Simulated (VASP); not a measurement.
# TeP2: single point with PBE

Crystal: TeP2.

```
Te P
1.0
     5.30082   -2.74488    0.17811
     5.30082    2.74488    0.17811
    -0.46240    0.00000    3.15011
Te P
1 2
Direct
  0.00000 0.00000 0.00000
  0.42835 0.42835 0.72536
  0.57165 0.57165 0.27464
```

The cell was built by a generator and needn't be a form met in nature.

The cell isn't the ideal one: species swapped into the SmHg2 type (C2/m, No. 12).

```
Program                : VASP 6.6.1
Task                   : single point
Functional             : PBE
Potentials or basis    : VASP PAW PBE potentials, release 64 (Te, P)
Cutoff                 : 520 eV
k mesh                 : 10 × 10 × 14
Occupations            : gaussian, width 0.1 eV
Spin                   : no spin polarisation
Dipole correction      : no
Further INCAR settings : ALGO = Fast; EDIFF = 1e-07; NBANDS = 15
```

| Property | Result |
| --- | --- |
| Pressure | -0.2 GPa |
| Largest force | 0.076 eV/Å |
| Band gap on the k mesh | none (metal or under the smearing width) |

Forces on the atoms (eV/Å):
```
Te   0.000  0.000  0.000
P    0.075  0.000  0.013
P   -0.075  0.000 -0.013
```

Levels at points of the mesh, in eV from the Fermi level:
| k point | band 5 | band 6 | band 7 | band 8 | band 9 | band 10 | band 11 | band 12 |
| --- | --- | --- | --- | --- | --- | --- | --- | --- |
| (0.00, 0.00, 0.00) | -2.25 | -2.05 | -1.81 | -0.02 | 1.36 | 3.34 | 4.15 | 4.78 |
| (0.50, 0.00, 0.00) | -2.66 | -2.49 | -1.67 | -1.28 | 1.75 | 2.26 | 3.58 | 4.31 |
| (0.50, 0.50, 0.00) | -2.11 | -1.61 | -1.38 | 0.46 | 1.31 | 3.31 | 4.07 | 4.67 |
| (0.00, 0.00, 0.50) | -4.06 | -3.88 | -3.47 | -1.75 | -0.04 | 2.38 | 2.80 | 3.66 |
| (0.50, 0.00, 0.50) | -3.69 | -3.57 | -1.24 | -0.30 | -0.01 | 1.03 | 2.95 | 3.07 |
| (0.50, 0.50, 0.50) | -4.19 | -3.93 | -3.73 | -1.83 | 0.01 | 3.42 | 3.71 | 3.99 |

It took 3.2 min on 1 thread of Intel(R) Xeon(R) 6975P-C (Granite Rapids), on a shared host, peak memory 0.62 GiB.

Spin-orbit coupling is left out, which matters for the levels of Te.
